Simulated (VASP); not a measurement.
Computed with PBE GGA, VASP's PBE PAW potentials (set 64) (plane waves; VASP).

Input for VASP

File KPOINTS:
```
Automatic mesh
0
Gamma
5 5 1
0 0 0
```

INCAR:
```
SYSTEM  =  TiN on Cu
PREC  =  Normal; ENCUT  =  450; LREAL  =  Auto
LASPH  =  .TRUE.; SYMPREC  =  1E-4
EDIFF  =  1E-5; NELM  =  100; NELMIN  =  4
ALGO  =  Normal; LMAXMIX  =  4
ISMEAR  =  1; SIGMA  =  0.1
GGA  =  PE
IBRION  =  2; NSW  =  120; ISIF  =  2
EDIFFG  =  -0.03
LWAVE  =  .TRUE.; LCHARG  =  .FALSE.
DIPOL  =  0.5 0.5 0.5
LDIPOL  =  .TRUE.; IDIPOL  =  3
```

File POSCAR:
```
TiN on Cu
1.0
  5.1929180000   0.0000000000   0.0000000000
 -2.5964590000   4.4971990000   0.0000000000
  0.0000000000   0.0000000000  29.4726160000
Cu N Ti
16 9 9
Cartesian
  2.5952019309   4.4967705226   7.5057495780
 -0.0005321528   1.4992066566   9.5840033734
  1.2982269035   0.7495346657  11.6549879102
  2.5954038507   4.4951333650  13.7355733285
 -1.2982295000   2.2485995000   7.5053522901
 -1.2980823504   3.7471303162   9.5840033734
  0.0020449363   2.9992635590  11.6578434353
 -1.2982295000   2.2485995000  13.5983235792
  0.0009996069   4.4963245849   7.5057495780
  2.5968517934   1.4994570296   9.5840033734
  3.8946402204   0.7471967537  11.6578434353
  2.5987754672   0.0001190310  13.7355733285
  1.2984869623   2.2499023925   7.5057495780
  1.2982320965   3.7476643343   9.5809611334
  2.5944545539   2.9993426845  11.6578434353
  1.2969681828   2.2505461036  13.7355733285
  3.0292008934   0.7494021625  21.7760337562
  1.2982269035   0.7495346657  19.4751533039
  2.1635224734   2.2483463639  17.0464759191
  3.0290893498   3.7477324380  21.7760337562
  1.2982320965   3.7476643343  19.4752814714
 -0.4324272644   0.7494922801  17.0464759191
  0.4328572559   2.2486638999  21.7760337562
 -1.2982295000   2.2485995000  19.4731069877
 -0.4328657090   3.7479598560  17.0464759191
  2.1635911702   2.2485495262  21.0203291621
  3.0290137838   0.7492822258  18.2673406135
  1.2982269035   0.7495346657  15.9367525098
 -0.4326375566   0.7494501921  21.0203291621
 -2.1638389625   3.7479544481  18.2673406135
  1.2982320965   3.7476643343  15.9330107254
 -0.4327241137   3.7477987816  21.0203291621
  0.4330546795   2.2485618256  18.2673406135
 -1.2982295000   2.2485995000  16.0365512498
```

POTCAR, in this order: Cu N Ti (PBE.64 set). Program: vasp_std.

Output

File OSZICAR:
```
...
       N       E                     dE             d eps       ncg     rms          rms(c)
DAV:   1    -0.225388001654E+03    0.25369E-03   -0.27507E-01  1540   0.140E+00    0.706E-02
DAV:   2    -0.225388884651E+03   -0.88300E-03   -0.55787E-03  2494   0.561E-01    0.120E-01
DAV:   3    -0.225388555632E+03    0.32902E-03   -0.29056E-03  2640   0.785E-01    0.831E-02
DAV:   4    -0.225388461398E+03    0.94234E-04   -0.42564E-04  2424   0.311E-01    0.489E-02
DAV:   5    -0.225388484382E+03   -0.22984E-04   -0.24001E-04  2384   0.216E-01    0.488E-02
DAV:   6    -0.225388446363E+03    0.38020E-04   -0.16559E-04  2256   0.165E-01    0.261E-02
DAV:   7    -0.225388436577E+03    0.97850E-05   -0.82862E-05  2080   0.738E-02
  27 F= -.22538844E+03 E0= -.22538840E+03  d E =-.547399E-02
       N       E                     dE             d eps       ncg     rms          rms(c)
DAV:   1    -0.225383488540E+03    0.49578E-02   -0.54404E+00  1548   0.638E+00    0.247E-01
DAV:   2    -0.225396772051E+03   -0.13284E-01   -0.11764E-01  2360   0.157E+00    0.458E-01
DAV:   3    -0.225397324091E+03   -0.55204E-03   -0.30106E-02  2176   0.275E+00    0.390E-01
DAV:   4    -0.225393603936E+03    0.37202E-02   -0.13576E-02  2608   0.214E+00    0.194E-01
DAV:   5    -0.225393743362E+03   -0.13943E-03   -0.45070E-03  2856   0.742E-01    0.199E-01
DAV:   6    -0.225393063746E+03    0.67962E-03   -0.30755E-03  2376   0.685E-01    0.136E-01
DAV:   7    -0.225393113697E+03   -0.49951E-04   -0.18032E-03  2456   0.896E-01    0.112E-01
DAV:   8    -0.225392812058E+03    0.30164E-03   -0.82796E-04  2542   0.464E-01    0.471E-02
DAV:   9    -0.225392798522E+03    0.13536E-04   -0.30265E-04  2560   0.176E-01    0.311E-02
DAV:  10    -0.225392788654E+03    0.98684E-05   -0.98510E-05  1846   0.620E-02
  28 F= -.22539279E+03 E0= -.22539247E+03  d E =-.435208E-02
       N       E                     dE             d eps       ncg     rms          rms(c)
DAV:   1    -0.225388336083E+03    0.44624E-02   -0.34684E+00  1548   0.509E+00    0.197E-01
DAV:   2    -0.225396803633E+03   -0.84676E-02   -0.74283E-02  2352   0.126E+00    0.370E-01
DAV:   3    -0.225397124324E+03   -0.32069E-03   -0.18797E-02  2176   0.220E+00    0.313E-01
DAV:   4    -0.225394716095E+03    0.24082E-02   -0.85305E-03  2600   0.169E+00    0.155E-01
DAV:   5    -0.225394796595E+03   -0.80501E-04   -0.27388E-03  2792   0.570E-01    0.159E-01
DAV:   6    -0.225394381662E+03    0.41493E-03   -0.18252E-03  2376   0.527E-01    0.109E-01
DAV:   7    -0.225394405336E+03   -0.23673E-04   -0.11676E-03  2432   0.725E-01    0.865E-02
DAV:   8    -0.225394222778E+03    0.18256E-03   -0.49328E-04  2556   0.356E-01    0.374E-02
DAV:   9    -0.225394214496E+03    0.82821E-05   -0.17724E-04  2376   0.141E-01    0.246E-02
DAV:  10    -0.225394208249E+03    0.62468E-05   -0.58363E-05  1718   0.488E-02
  29 F= -.22539421E+03 E0= -.22539364E+03  d E =-.577167E-02
       N       E                     dE             d eps       ncg     rms          rms(c)
DAV:   1    -0.225394046979E+03    0.16752E-03   -0.12712E-01  1548   0.974E-01    0.393E-02
DAV:   2    -0.225394367709E+03   -0.32073E-03   -0.27351E-03  2368   0.261E-01    0.739E-02
DAV:   3    -0.225394388164E+03   -0.20456E-04   -0.80496E-04  2208   0.464E-01    0.641E-02
DAV:   4    -0.225394280495E+03    0.10767E-03   -0.38335E-04  1976   0.349E-01    0.294E-02
DAV:   5    -0.225394281671E+03   -0.11754E-05   -0.95380E-05  1448   0.110E-01
  30 F= -.22539428E+03 E0= -.22539382E+03  d E =-.584509E-02
       N       E                     dE             d eps       ncg     rms          rms(c)
DAV:   1    -0.225392447842E+03    0.18327E-02   -0.23126E+00  1540   0.405E+00    0.178E-01
DAV:   2    -0.225399359396E+03   -0.69116E-02   -0.48230E-02  2528   0.169E+00    0.375E-01
DAV:   3    -0.225396862572E+03    0.24968E-02   -0.20524E-02  2488   0.193E+00    0.258E-01
DAV:   4    -0.225396392177E+03    0.47040E-03   -0.28235E-03  2328   0.704E-01    0.156E-01
DAV:   5    -0.225396554374E+03   -0.16220E-03   -0.17402E-03  2536   0.546E-01    0.175E-01
DAV:   6    -0.225396492908E+03    0.61465E-04   -0.28670E-03  2664   0.758E-01    0.111E-01
DAV:   7    -0.225396083329E+03    0.40958E-03   -0.12964E-03  2568   0.320E-01    0.668E-02
DAV:   8    -0.225396021448E+03    0.61880E-04   -0.45055E-04  2504   0.276E-01    0.324E-02
DAV:   9    -0.225396012559E+03    0.88891E-05   -0.16772E-04  2268   0.102E-01    0.176E-02
DAV:  10    -0.225396011683E+03    0.87615E-06   -0.55419E-05  1828   0.816E-02
  31 F= -.22539601E+03 E0= -.22539527E+03  d E =-.173001E-02
       N       E                     dE             d eps       ncg     rms          rms(c)
DAV:   1    -0.225395999002E+03    0.13557E-04   -0.12567E-02  1542   0.302E-01    0.163E-02
DAV:   2    -0.225396028231E+03   -0.29229E-04   -0.30068E-04  2448   0.976E-02    0.221E-02
DAV:   3    -0.225396047773E+03   -0.19543E-04   -0.13902E-04  1810   0.178E-01    0.307E-02
DAV:   4    -0.225396023483E+03    0.24290E-04   -0.71397E-05  1178   0.150E-01    0.132E-02
DAV:   5    -0.225396021904E+03    0.15790E-05   -0.97931E-06  1042   0.430E-02
  32 F= -.22539602E+03 E0= -.22539525E+03  d E =-.174023E-02
       N       E                     dE             d eps       ncg     rms          rms(c)
DAV:   1    -0.225393319898E+03    0.27036E-02   -0.21387E+00  1540   0.401E+00    0.171E-01
DAV:   2    -0.225401599815E+03   -0.82799E-02   -0.49032E-02  2440   0.181E+00    0.366E-01
DAV:   3    -0.225398821098E+03    0.27787E-02   -0.24512E-02  2632   0.256E+00    0.279E-01
DAV:   4    -0.225396970770E+03    0.18503E-02   -0.74571E-03  2664   0.137E+00    0.152E-01
DAV:   5    -0.225396974759E+03   -0.39894E-05   -0.16731E-03  2208   0.239E-01    0.111E-01
DAV:   6    -0.225396899653E+03    0.75106E-04   -0.67747E-04  2424   0.556E-01    0.842E-02
DAV:   7    -0.225396786758E+03    0.11290E-03   -0.53245E-04  2464   0.495E-01    0.431E-02
DAV:   8    -0.225396765447E+03    0.21310E-04   -0.26731E-04  2648   0.182E-01    0.277E-02
DAV:   9    -0.225396765409E+03    0.38377E-07   -0.10303E-04  2216   0.991E-02    0.221E-02
DAV:  10    -0.225396764206E+03    0.12026E-05   -0.14477E-05  1098   0.480E-02
  33 F= -.22539676E+03 E0= -.22539584E+03  d E =-.742302E-03
       N       E                     dE             d eps       ncg     rms          rms(c)
DAV:   1    -0.225396649087E+03    0.11632E-03   -0.13048E-01  1548   0.993E-01    0.397E-02
DAV:   2    -0.225396937381E+03   -0.28829E-03   -0.25357E-03  2376   0.326E-01    0.682E-02
DAV:   3    -0.225396927160E+03    0.10221E-04   -0.57978E-04  2468   0.251E-01    0.534E-02
DAV:   4    -0.225396887665E+03    0.39495E-04   -0.37484E-04  1978   0.336E-01    0.412E-02
DAV:   5    -0.225396866378E+03    0.21287E-04   -0.61544E-05  1656   0.118E-01    0.261E-02
DAV:   6    -0.225396856785E+03    0.95933E-05   -0.29958E-05  1332   0.658E-02
  34 F= -.22539686E+03 E0= -.22539605E+03  d E =-.834881E-03
       N       E                     dE             d eps       ncg     rms          rms(c)
DAV:   1    -0.225396143333E+03    0.72305E-03   -0.58437E-01  1556   0.207E+00    0.972E-02
DAV:   2    -0.225397314811E+03   -0.11715E-02   -0.11751E-02  2404   0.649E-01    0.136E-01
DAV:   3    -0.225397338756E+03   -0.23945E-04   -0.13705E-03  2088   0.673E-01    0.101E-01
DAV:   4    -0.225397431550E+03   -0.92794E-04   -0.17049E-03  2352   0.675E-01    0.103E-01
DAV:   5    -0.225397254070E+03    0.17748E-03   -0.11887E-03  2344   0.455E-01    0.716E-02
DAV:   6    -0.225397173325E+03    0.80745E-04   -0.48278E-04  2592   0.275E-01    0.518E-02
DAV:   7    -0.225397138239E+03    0.35086E-04   -0.29802E-04  2416   0.118E-01    0.305E-02
DAV:   8    -0.225397126082E+03    0.12156E-04   -0.74847E-05  1916   0.686E-02    0.123E-02
DAV:   9    -0.225397123845E+03    0.22379E-05   -0.17904E-05  1050   0.418E-02
  35 F= -.22539712E+03 E0= -.22539626E+03  d E =-.267060E-03
```

### OUTCAR
```
------------------------ aborting loop because EDIFF is reached ----------------------------------------
  FORCE on cell =-STRESS in cart. coord.  units (eV):
  Direction    XX          YY          ZZ          XY          YZ          ZX
  --------------------------------------------------------------------------------------
  Total       -1.4278791     -1.4278792     -1.9482019     -0.0000053      0.0000000      0.0000000
  in kB       -3.3237609     -3.3237611     -4.5349479     -0.0000122      0.0000000      0.0000000
  external PRESSURE =      -3.7274899 kB  Pullay stress =       0.0000000 kB
  volume of cell :      688.29
      direct lattice vectors                 reciprocal lattice vectors
     5.192918000  0.000000000  0.000000000     0.192569958  0.111180315  0.000000000
    -2.596459000  4.497199000  0.000000000     0.000000000  0.222360629  0.000000000
     0.000000000  0.000000000 29.472616000     0.000000000  0.000000000  0.033929801
 POSITION                                       TOTAL-FORCE (eV/Angst)
 -----------------------------------------------------------------------------------
     -0.00050      0.00147      7.43563         0.000544     -0.000617      0.003026
      0.00315      1.49762      9.50178        -0.002436      0.000440      0.004342
      1.29823      0.74953     11.58345        -0.000000     -0.000000      0.000097
      2.59643      4.48980     13.71846        -0.002736      0.000049      0.001767
      3.89469      2.24860      7.45447        -0.000000     -0.000000     -0.014326
     -1.29855      3.75112      9.50178         0.000837     -0.002330      0.004342
      0.02013      3.01053     11.54287        -0.008120     -0.005825     -0.000694
      3.89469      2.24860     13.50809        -0.000000     -0.000000     -0.002961
     -0.00102      4.49603      7.43563         0.000262      0.000780      0.003026
      2.59363      1.49706      9.50178         0.001599      0.001890      0.004342
      3.89536      0.72590     11.54287        -0.000985      0.009944     -0.000694
      2.60288      0.00368     13.71846         0.001325     -0.002395      0.001767
      1.29975      2.24830      7.43563        -0.000806     -0.000163      0.003026
      1.29823      3.74766      9.47292         0.000000     -0.000000      0.001458
      2.57565      3.00937     11.54287         0.009104     -0.004119     -0.000694
      1.29183      2.25232     13.71846         0.001411      0.002345      0.001767
      3.02954      0.74988     21.87623        -0.000582      0.000426     -0.007715
      1.29823      0.74953     19.53586         0.000000     -0.000000     -0.001866
      2.16482      2.24846     17.11217         0.001865     -0.000535     -0.011789
      3.02934      3.74720     21.87623         0.000660      0.000291     -0.007715
      1.29823      3.74766     19.53540         0.000000     -0.000000     -0.002907
     -0.43317      0.75056     17.11217        -0.000469      0.001883     -0.011789
      0.43228      2.24872     21.87623        -0.000078     -0.000717     -0.007715
      3.89469      2.24860     19.53385        -0.000000     -0.000000     -0.006087
     -0.43342      3.74678     17.11217        -0.001396     -0.001348     -0.011789
      2.16286      2.24843     21.06336         0.003975     -0.001224      0.014203
      3.02978      0.74988     18.38420        -0.004723     -0.006068      0.002883
      1.29823      0.74953     15.97732        -0.000000     -0.000000      0.011868
     -0.43217      0.74888     21.06336        -0.000928      0.004055      0.014203
      3.02921      3.74699     18.38420        -0.002893      0.007125      0.002883
      1.29823      3.74766     15.97333        -0.000000     -0.000000      0.008266
     -0.43246      3.74849     21.06336        -0.003048     -0.002831      0.014203
      0.43216      2.24893     18.38420         0.007617     -0.001057      0.002883
      3.89469      2.24860     15.97076        -0.000000     -0.000000     -0.011614
 -----------------------------------------------------------------------------------
    total drift:                                0.000012      0.000039     -0.040534
  FREE ENERGIE OF THE ION-ELECTRON SYSTEM (eV)
  ---------------------------------------------------
  free  energy   TOTEN  =      -225.3971238446 eV

  energy  without entropy=     -225.3945214080  energy(sigma->0) =     -225.39625637

 reached required accuracy - stopping structural energy minimisation
```
(Selected blocks of OUTCAR.)

File CONTCAR:
```
TiN on Cu
   1.00000000000000
     5.1929179999999997    0.0000000000000000    0.0000000000000000
    -2.5964589999999999    4.4971990000000002    0.0000000000000000
     0.0000000000000000    0.0000000000000000   29.4726159999999986
  Cu              N               Ti
    16     9     9
Direct
     0.0000661644171561    0.0003261584634869    0.2522892947716892
     0.1671129703744649    0.3330114498430011    0.3223934608500577
     0.3333330000000032    0.1666669999999968    0.3930242974112590
     0.9991723275891611    0.9983544315685845    0.4654645286542632
     1.0000000000000000    0.5000000000000000    0.2529285280608610
     0.1669885501569990    0.8341005204314649    0.3223934608500577
     0.3385887931291135    0.6694241994632779    0.3916471900258487
     1.0000000000000000    0.5000000000000000    0.4583268538705871
     0.4996738415365132    0.9997400059536693    0.2522892947716892
     0.6658994795685351    0.3328870296255350    0.3223934608500577
     0.8308344063341599    0.1614112068708865    0.3916471900258487
     0.5016455684314155    0.0008178959205751    0.4654645286542632
     0.5002599940463307    0.4999338355828440    0.2522892947716892
     0.6666669999999968    0.8333330000000032    0.3214143623330954
     0.8305758005367221    0.6691655936658401    0.3916471900258487
     0.4991821040794248    0.5008276724108389    0.4654645286542632
     0.6667693672741605    0.1667436416217131    0.7422562123293601
     0.3333330000000032    0.1666669999999968    0.6628477376418634
     0.6668628755738172    0.4999684505833455    0.5806125161815850
     0.9999742742475574    0.8332306327258395    0.7422562123293601
     0.6666669999999968    0.8333330000000032    0.6628322700687199
     0.0000315494166547    0.1668944249904644    0.5806125161815850
     0.3332563583782869    0.5000257257524425    0.7422562123293601
     1.0000000000000000    0.5000000000000000    0.6627796750962548
     0.3331055750095356    0.8331371244261828    0.5806125161815850
     0.6664844451073221    0.4999633855464954    0.7146754749216795
     0.6668162191326964    0.1667430526749330    0.6237723721340871
     0.3333330000000032    0.1666669999999968    0.5421072843533252
     0.0000366144535047    0.1665210595608262    0.7146754749216795
     0.9999268336422313    0.8331837808673036    0.6237723721340871
     0.6666669999999968    0.8333330000000032    0.5419720385743709
     0.3334789404391736    0.8335155548926779    0.7146754749216795
     0.3332569473250671    0.5000731663577687    0.6237723721340871
     1.0000000000000000    0.5000000000000000    0.5418848031839427
```

At this cut-off the stress carries a Pulay error, which pulls relaxed volumes low.

The cell is a stack of two materials on one in-plane lattice.
